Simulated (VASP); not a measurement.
Computed with PBE GGA, VASP's PBE PAW potentials (set 64) (plane waves; VASP).

The input files of a VASP run:

File KPOINTS:
```
K-points
0
G
 1 1 1
0 0 0
```

**INCAR**
```
! general
SYSTEM      =  BC108Si107
PREC        =  Normal
ENCUT       =  400
LREAL       =  Auto
LASPH       =  .True.
ISYM        =  0

! electronic loop
EDIFF       =  1E-6
NELM        =  100
NELMIN      =  4
ALGO        =  Fast

! smearing
ISMEAR      =  0
SIGMA       =  0.05

! functional
GGA         =  PE

! spin
ISPIN       =  2
MAGMOM      =  216*0.0046
NUPDOWN     =  1

! output
LWAVE       =  .False.
LCHARG      =  .False.
LORBIT      =  11

! other
LHYPERFINE  =  .True.
```

### POSCAR
```
BC108Si107
26.2749940
  0.5000000058   0.0000000000   0.0000000000
  0.0000000000   0.5000000058   0.0000000000
  0.0000000000   0.0000000000   0.5000000058
Si C B
107 108 1
direct
  0.6664993789   0.0000284580   0.0001190213
  0.8331867259   0.1667513952   0.0000705721
  0.8331070170   0.0000371224   0.1667469743
  0.3334782050   0.9999470555   0.0001212530
  0.4999374464   0.1673636580   0.0006715998
  0.6663573286   0.3336059188   0.0006813711
  0.8326777894   0.4999382636   0.0006806637
  0.5000137003   0.0000045402   0.1666732247
  0.6663650461   0.1673133844   0.1669190668
  0.8327660125   0.3335961308   0.1669239433
  0.6665947267   0.0000573533   0.3332740010
  0.8326120995   0.1673922777   0.3332504870
  0.8332219891   0.9999917623   0.4998917133
  0.9999905313   0.9999763040   0.0001255267
  0.1667333949   0.1667350231   0.0000061749
  0.3335339584   0.3335916699   0.0004024473
  0.4999723335   0.4999196168   0.0005569321
  0.6664321111   0.6663195002   0.0004267738
  0.8332299223   0.8332159083   0.0000602832
  0.1668498327   0.9998931019   0.1667734363
  0.3335164274   0.1671025382   0.1669322143
  0.5002340145   0.3361256489   0.1694851028
  0.6639444865   0.4996369021   0.1694431302
  0.8329593312   0.6664141046   0.1669397468
  0.3334363828   0.9999705467   0.3332745304
  0.4999293320   0.1672101684   0.3332658668
  0.6639086844   0.3360893904   0.3329548781
  0.8329672665   0.4999526933   0.3332916245
  0.5000278274   0.0000613430   0.4997547179
  0.6664143383   0.1671526346   0.4996172273
  0.8329306534   0.3336006980   0.4996576680
  0.6665806394   0.9999687251   0.6665204774
  0.8332091209   0.1667980711   0.6665769120
  0.8332819735   0.9999824088   0.8333088493
  0.9999801641   0.3334392593   0.0000692017
  0.1673317772   0.5000140197   0.0006367002
  0.3336368852   0.6663116109   0.0006644884
  0.5000360126   0.8326214198   0.0006886569
  0.9999811074   0.1667634549   0.1667689756
  0.1670368554   0.3335772224   0.1669267974
  0.3360097597   0.5003250476   0.1694481943
  0.4996982067   0.6638680002   0.1694469231
  0.6664340193   0.8328875423   0.1669188491
  0.9999960271   0.9999662390   0.3333827722
  0.1673687595   0.1673301474   0.3333299615
  0.3360279878   0.3361295622   0.3336746352
  0.6639579452   0.6638776185   0.3336739689
  0.8325918517   0.8326290733   0.3333026140
  0.1667817440   0.0000045932   0.4999140785
  0.3335764665   0.1673455988   0.4996552205
  0.4996643229   0.3361386723   0.4971449210
  0.6639169724   0.5003077225   0.4971648906
  0.8327117016   0.6663682902   0.4996664579
  0.3334331779   0.0000471860   0.6665089328
  0.4999726720   0.1674180872   0.6658844015
  0.6664074428   0.3336018740   0.6661381478
  0.8325974790   0.5000203835   0.6658903165
  0.5000063452   0.0000038495   0.8333657485
  0.6665245445   0.1668500843   0.8333111266
  0.8331005296   0.3334162295   0.8333045600
  0.0000372159   0.6665409676   0.0001132876
  0.1667750949   0.8332248970   0.0001122199
  0.0000376988   0.4999995444   0.1666990005
  0.1673110966   0.6664283591   0.1669136393
  0.3336720497   0.8327058184   0.1669186773
  0.0000417554   0.3334103011   0.3333115391
  0.1671392312   0.5000902658   0.3332911332
  0.3360978881   0.6639418337   0.3329902326
  0.5000896905   0.8328635624   0.3332844028
  0.0000296002   0.1667611305   0.4998997829
  0.1673461473   0.3336351257   0.4997227340
  0.3360594622   0.4997411873   0.4972419162
  0.5003443708   0.6639293527   0.4971726867
  0.6664234702   0.8327022023   0.4996925962
  0.0000184410   0.9999970447   0.6666112001
  0.1667783020   0.1667726544   0.6665237779
  0.3336550072   0.3336507701   0.6659264267
  0.5000411459   0.5000322491   0.6660544422
  0.6664263210   0.6663909502   0.6659430596
  0.8332470234   0.8332259606   0.6665482165
  0.1666927464   0.0000000135   0.8333104320
  0.3334733505   0.1668388940   0.8332360896
  0.5000050170   0.3334515637   0.8332589919
  0.6665485968   0.4999840006   0.8332957236
  0.8331556346   0.6665078419   0.8332661491
  0.0000220976   0.8331746916   0.1667692720
  0.0000427914   0.6666169564   0.3333107020
  0.1674241127   0.8326426807   0.3332491485
  0.0001476621   0.5000568861   0.4998551235
  0.1671518817   0.6665008114   0.4996807963
  0.3336614894   0.8329255253   0.4996657675
  0.0000107180   0.3334422742   0.6665082052
  0.1674482182   0.5000283952   0.6659548262
  0.3336449253   0.6664743018   0.6662359656
  0.5000502474   0.8326287049   0.6659582343
  0.9999843897   0.1666980623   0.8332812787
  0.1668402613   0.3334911298   0.8332267566
  0.3334833777   0.4999795593   0.8332643464
  0.5000374265   0.6665009238   0.8333266038
  0.6665699251   0.8331169976   0.8332926432
  0.9999802358   0.8332424878   0.4998994682
  0.9999704171   0.6666076260   0.6665350871
  0.1668001046   0.8332304197   0.6666130615
  0.9999855900   0.5000256648   0.8333246420
  0.1668608206   0.6665622094   0.8333371910
  0.3334642832   0.8331316471   0.8333636154
  0.0000182233   0.8332964195   0.8333202907
  0.7498201868   0.0835086919   0.0834262984
  0.9165288294   0.2500938182   0.0834089713
  0.9163924139   0.0835737551   0.2500554376
  0.4166128978   0.0835106289   0.0834299514
  0.5830019584   0.2511029212   0.0844273920
  0.7489700313   0.4168867562   0.0844319230
  0.9165283628   0.5833330023   0.0834164240
  0.5832861244   0.0834180340   0.2499645344
  0.7489612383   0.2510784520   0.2502132177
  0.9166869327   0.4166433205   0.2499676520
  0.7499447762   0.0835009935   0.4165943351
  0.9165668181   0.2500681773   0.4166165794
  0.9166512150   0.0833741747   0.5833534838
  0.0833738708   0.0833123009   0.0833610940
  0.2499596484   0.2500295341   0.0833187990
  0.4165943359   0.4166663969   0.0835733421
  0.5833231858   0.5832170712   0.0835624955
  0.7499894373   0.7499091180   0.0833551032
  0.9166056909   0.9166556576   0.0833612423
  0.2500662156   0.0834061382   0.2500090507
  0.4165924500   0.2502231090   0.2500587561
  0.5775453484   0.4224278843   0.2557021053
  0.7498900245   0.5832500267   0.2500670624
  0.9165365163   0.7499287467   0.2500059910
  0.4166291223   0.0834259812   0.4165593118
  0.5832927981   0.2502312345   0.4165123708
  0.7498490084   0.4167016328   0.4164975555
  0.9166792969   0.5833506270   0.4166151850
  0.5833459009   0.0835109317   0.5831761900
  0.7499914512   0.2500599759   0.5832102985
  0.9165452152   0.4166875143   0.5831730903
  0.7499670944   0.0833630064   0.7500139573
  0.9166291042   0.2500389031   0.7500044401
  0.9166354808   0.0833456673   0.9166553483
  0.0834536403   0.4166465512   0.0833661513
  0.2510330247   0.5830670013   0.0843794968
  0.4169749514   0.7488530560   0.0844144865
  0.5833538820   0.9165039737   0.0834110965
  0.0834343471   0.2500460817   0.2499964325
  0.2500795421   0.4167222678   0.2500458943
  0.4223264945   0.5776277080   0.2556866379
  0.5833452755   0.7497962145   0.2500191054
  0.7498931167   0.9165678390   0.2499958534
  0.0835848461   0.0835827576   0.4166023787
  0.2510369638   0.2510973778   0.4163892028
  0.4223325148   0.4224582425   0.4108861218
  0.5775930722   0.5776644952   0.4109426803
  0.7489230268   0.7489067550   0.4163735444
  0.9163703469   0.9163905535   0.4165848830
  0.2501289830   0.0834942668   0.5832043514
  0.4169493212   0.2511421885   0.5821634350
  0.5833227296   0.4167018329   0.5830557803
  0.7488965414   0.5830685395   0.5821726401
  0.9165075952   0.7498790850   0.5832105671
  0.4167425636   0.0836215243   0.7497178070
  0.5833108209   0.2501220353   0.7498089134
  0.7498737242   0.4166897715   0.7498107199
  0.9163785274   0.5832726974   0.7496992246
  0.5832476649   0.0836463785   0.9168880284
  0.7498274574   0.2501335725   0.9168041103
  0.9163661974   0.4166936673   0.9168467304
  0.0834620993   0.7498728431   0.0834348949
  0.2501644924   0.9164908822   0.0834396049
  0.0833790598   0.5833847434   0.2499504181
  0.2510821152   0.7489673603   0.2502197240
  0.4167193967   0.9166171605   0.2499618918
  0.0834472375   0.4166864197   0.4166061538
  0.2501469565   0.5833791680   0.4165596010
  0.4167087226   0.7498731796   0.4165519970
  0.5834010724   0.9166480697   0.4165772694
  0.0834756952   0.2501391038   0.5832295202
  0.2511193099   0.4170152249   0.5822009054
  0.4166912137   0.5833992836   0.5831239967
  0.5830959845   0.7489514272   0.5822181593
  0.7499007907   0.9165234646   0.5832280572
  0.0833505137   0.0833798861   0.7499758897
  0.2501426566   0.2501656846   0.7497750199
  0.4167117211   0.4166893014   0.7498550320
  0.5833647416   0.5833256412   0.7498945871
  0.7498819578   0.7498378137   0.7498254083
  0.9166548434   0.9166627229   0.7500010015
  0.2500450905   0.0833493120   0.9165901494
  0.4166273011   0.2501339057   0.9167296334
  0.5833011860   0.4166479333   0.9167085708
  0.7499350957   0.5832783091   0.9167439409
  0.9166351870   0.7499516655   0.9166064778
  0.0835956289   0.9163941699   0.2500621642
  0.0835067011   0.7499966461   0.4166191857
  0.2500970521   0.9165612865   0.4166083559
  0.0835684785   0.5834185324   0.5832705074
  0.2500984246   0.7500288786   0.5832644409
  0.4167108328   0.9165612432   0.5832003932
  0.0836091126   0.4167581930   0.7497090515
  0.2501583563   0.5833512821   0.7498787555
  0.4167372998   0.7499069680   0.7498918398
  0.5832942228   0.9163989111   0.7497858294
  0.0833476850   0.2500383720   0.9165499893
  0.2500898895   0.4166865505   0.9166902514
  0.4167076146   0.5832866387   0.9166991878
  0.5833511907   0.7498482927   0.9167710085
  0.7499528753   0.9166506590   0.9166254850
  0.0833648761   0.9166445111   0.5833666293
  0.0833547865   0.7499759666   0.7500149273
  0.2500528905   0.9166600760   0.7500218636
  0.0835903900   0.5832931784   0.9168654049
  0.2501530457   0.7498332821   0.9168395204
  0.4167531604   0.9163645257   0.9169059847
  0.0833368121   0.9166699879   0.9166722108
  0.4999577399   0.4999427538   0.3332615111
```

POTCAR, in this order: Si C B (PBE.64 set). Program: vasp_gam. Read from the step before: WAVECAR.

What VASP printed:

**OSZICAR**
```
       N       E                     dE             d eps       ncg     rms          rms(c)
DAV:   1    -0.162475855530E+04   -0.16248E+04   -0.90484E-06  2136   0.763E-03    0.246E-03
RMM:   2    -0.162475855472E+04    0.57572E-06   -0.37828E-06  1803   0.266E-03    0.145E-03
RMM:   3    -0.162475855453E+04    0.19243E-06   -0.20196E-06  1663   0.134E-03    0.644E-04
RMM:   4    -0.162475855456E+04   -0.31825E-07   -0.42602E-07  1456   0.674E-04
   1 F= -.16247586E+04 E0= -.16247393E+04  d E =-.385555E-01  mag=     1.0000
```

OUTCAR:
```
------------------------ aborting loop because EDIFF is reached ----------------------------------------
  FORCE on cell =-STRESS in cart. coord.  units (eV):
  Direction    XX          YY          ZZ          XY          YZ          ZX
  --------------------------------------------------------------------------------------
  Total      -24.4727274    -24.4837614    -24.4467004     -0.0373826      0.0787362     -0.1063751
  in kB      -17.2923911    -17.3001878    -17.2740005     -0.0264145      0.0556349     -0.0751645
  external PRESSURE =     -17.2888598 kB  Pullay stress =       0.0000000 kB
  volume of cell :     2267.45
      direct lattice vectors                 reciprocal lattice vectors
    13.137497153  0.000000000  0.000000000     0.076117999  0.000000000  0.000000000
     0.000000000 13.137497153  0.000000000     0.000000000  0.076117999  0.000000000
     0.000000000  0.000000000 13.137497153     0.000000000  0.000000000  0.076117999
 POSITION                                       TOTAL-FORCE (eV/Angst)
 -----------------------------------------------------------------------------------
      8.75613      0.00037      0.00156        -0.005966      0.003750      0.000421
     10.94599      2.19070      0.00093        -0.008437      0.020751      0.013285
     10.94494      0.00049      2.19064         0.000662      0.009125      0.012909
      4.38107     13.13680      0.00159         0.007906      0.006633      0.001692
      6.56793      2.19874      0.00882         0.005986      0.002590     -0.002290
      8.75427      4.38275      0.00895        -0.003500      0.005195     -0.005251
     10.93930      6.56794      0.00894         0.003044      0.007558     -0.003746
      6.56893      0.00006      2.18967        -0.004495      0.003988      0.010679
      8.75437      2.19808      2.19290        -0.010079      0.006076      0.001616
     10.94046      4.38262      2.19296        -0.002847      0.002428      0.000164
      8.75739      0.00075      4.37839        -0.012201      0.000578      0.000885
     10.93844      2.19912      4.37808         0.009227      0.002512      0.001677
     10.94645     13.13739      6.56733        -0.003064      0.000374     -0.005588
     13.13737     13.13719      0.00165        -0.006324      0.003056      0.007848
      2.19046      2.19048      0.00008         0.005570      0.006327      0.002854
      4.38180      4.38256      0.00529         0.006695      0.005036      0.000488
      6.56839      6.56769      0.00732         0.002104      0.008613     -0.004497
      8.75525      8.75377      0.00561        -0.008580      0.000348      0.002931
     10.94656     10.94637      0.00079        -0.004562     -0.004446     -0.003587
      2.19199     13.13609      2.19099         0.007327      0.004580      0.007404
      4.38157      2.19531      2.19307         0.001382     -0.000544     -0.000469
      6.57182      4.41585      2.22661         0.003968     -0.001317     -0.006683
      8.72257      6.56398      2.22606        -0.002341      0.002041      0.011188
     10.94300      8.75501      2.19317        -0.009419     -0.010378      0.003316
      4.38052     13.13711      4.37839         0.007969      0.002536      0.002484
      6.56782      2.19672      4.37828         0.008983     -0.002375      0.001755
      8.72210      4.41537      4.37419         0.000340      0.008488     -0.006370
     10.94311      6.56813      4.37862        -0.013177      0.003685     -0.001599
      6.56911      0.00081      6.56553         0.000313     -0.001158     -0.004624
      8.75502      2.19597      6.56372        -0.003082      0.002221      0.008295
     10.94262      4.38268      6.56425        -0.004735      0.005460     -0.008180
      8.75720     13.13709      8.75641        -0.015832      0.001910     -0.010148
     10.94628      2.19131      8.75715        -0.002335      0.000933     -0.003943
     10.94724     13.13727     10.94759        -0.011913      0.003379      0.004509
     13.13724      4.38056      0.00091        -0.007754      0.009969      0.007254
      2.19832      6.56893      0.00836        -0.004344     -0.006634     -0.003365
      4.38315      8.75367      0.00873         0.007401      0.004704     -0.006370
      6.56922     10.93856      0.00905        -0.003779     -0.002535     -0.005749
     13.13725      2.19085      2.19093        -0.009723      0.013462      0.002724
      2.19445      4.38237      2.19300         0.001213     -0.000248     -0.001492
      4.41433      6.57302      2.22613         0.005755     -0.001620      0.003354
      6.56478      8.72156      2.22611         0.005753     -0.009287      0.003101
      8.75528     10.94206      2.19290         0.000154     -0.002255      0.000813
     13.13744     13.13705      4.37982        -0.003832      0.006734     -0.004195
      2.19881      2.19830      4.37912        -0.005016      0.004213     -0.006721
      4.41457      4.41590      4.38365        -0.001396      0.003606      0.004467
      8.72275      8.72169      4.38364        -0.008023     -0.003633     -0.000406
     10.93817     10.93866      4.37876         0.003874     -0.001790     -0.000370
      2.19109      0.00006      6.56762         0.006427      0.005179     -0.012680
      4.38236      2.19850      6.56422         0.012706     -0.001394      0.002735
      6.56434      4.41602      6.53124         0.002966      0.004743     -0.000395
      8.72221      6.57279      6.53150        -0.004046      0.003121     -0.006373
     10.93975      8.75441      6.56437        -0.004582     -0.001043     -0.001319
      4.38048      0.00062      8.75626         0.018648     -0.000160     -0.012398
      6.56839      2.19945      8.74805         0.003982     -0.000284      0.005652
      8.75493      4.38269      8.75139        -0.000468     -0.000372      0.007848
     10.93825      6.56902      8.74813         0.001898     -0.004071      0.003746
      6.56883      0.00005     10.94834        -0.000954      0.000443     -0.000940
      8.75646      2.19199     10.94762        -0.003923      0.010696      0.006993
     10.94486      4.38025     10.94754        -0.002735      0.012612      0.008712
      0.00049      8.75668      0.00149        -0.006313     -0.014507      0.004834
      2.19101     10.94649      0.00147         0.017213     -0.017957      0.007721
      0.00050      6.56874      2.19001        -0.005514      0.001481      0.000879
      2.19805      8.75520      2.19283        -0.003069     -0.010599      0.002046
      4.38362     10.93967      2.19289         0.005269     -0.008606      0.002041
      0.00055      4.38018      4.37888        -0.004226      0.006947      0.001927
      2.19579      6.56993      4.37861         0.001251     -0.005478     -0.000552
      4.41549      8.72253      4.37466         0.001154     -0.001285     -0.002802
      6.56993     10.94174      4.37852        -0.008961     -0.005859     -0.001445
      0.00039      2.19082      6.56743         0.001248      0.011223     -0.006597
      2.19851      4.38313      6.56511        -0.003057      0.006675     -0.005404
      4.41498      6.56535      6.53251         0.013859      0.010163     -0.014653
      6.57327      8.72237      6.53160        -0.007371      0.002075      0.007564
      8.75514     10.93962      6.56471        -0.007859     -0.003119     -0.004374
      0.00024     13.13746      8.75760        -0.005422      0.004477     -0.014058
      2.19105      2.19098      8.75645         0.013938      0.019719     -0.008240
      4.38339      4.38334      8.74861         0.001331      0.005993      0.006269
      6.56929      6.56917      8.75029        -0.005412      0.000429      0.010538
      8.75517      8.75471      8.74883        -0.015244     -0.006236      0.005030
     10.94678     10.94650      8.75678        -0.016093     -0.014194     -0.009366
      2.18993      0.00000     10.94761         0.018358      0.004743      0.000964
      4.38101      2.19185     10.94664        -0.001215      0.013095     -0.000280
      6.56881      4.38072     10.94694        -0.005541      0.004771      0.006716
      8.75678      6.56854     10.94742        -0.005168      0.000563      0.001771
     10.94558      8.75624     10.94703        -0.004014     -0.003706     -0.001419
      0.00029     10.94583      2.19093         0.000635     -0.005700      0.009537
      0.00056      8.75768      4.37887        -0.002248     -0.005628     -0.001074
      2.19953     10.93884      4.37806         0.001839     -0.000689      0.005919
      0.00194      6.56950      6.56685        -0.005610     -0.003705     -0.011859
      2.19596      8.75615      6.56456         0.004308     -0.007218      0.005828
      4.38348     10.94256      6.56436        -0.004727     -0.001785      0.003377
      0.00014      4.38060      8.75625         0.004683      0.014662     -0.008537
      2.19985      6.56912      8.74898        -0.003333      0.003799      0.003392
      4.38326      8.75580      8.75267        -0.005148     -0.003617      0.000186
      6.56941     10.93866      8.74902        -0.001222     -0.000670     -0.001294
     13.13729      2.19000     10.94723         0.000252      0.016069      0.006577
...
```
(Selected blocks of OUTCAR.)

At this cut-off the stress carries a Pulay error, which pulls relaxed volumes low.  The supercell is sampled at Γ alone, which is coarse: total energies, pressure and levels can be off, energies of defects by several tenths of an eV.

The cell is a supercell with a defect, built from SiC (zinc blende): B_Si.
